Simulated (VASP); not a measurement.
A 63-atom supercell of BN (zinc blende) holds Si on the B site with a neighbouring N vacancy in charge state +0. Two spin states are compared, each at its own PBE geometry: a closed shell run without spin polarisation (0 μB), and one with the total moment held at 2 μB. An open-shell singlet was not tried. Computed with HSE06 screened hybrid, VASP's PBE PAW potentials (set 64) (plane waves; VASP). Run with PREC = Normal, LREAL = Auto, ISYM = 0, EDIFF = 1E-5, 400 eV cut-off, 1×1×1 Γ-centred mesh, Gaussian smearing of 0.050 eV, potentials B N Si.

The supercell is sampled at Γ alone, which is coarse: total energies, pressure and levels can be off, energies of defects by several tenths of an eV.

Problem. Which spin state lies lower, and by how much?

Solution. The state with 2 μB lies lower, by 0.35 eV.

The cell is a supercell with a defect, built from BN (zinc blende). The cell's shape and the atoms' positions come from PBE relaxations and were not relaxed again with HSE06.
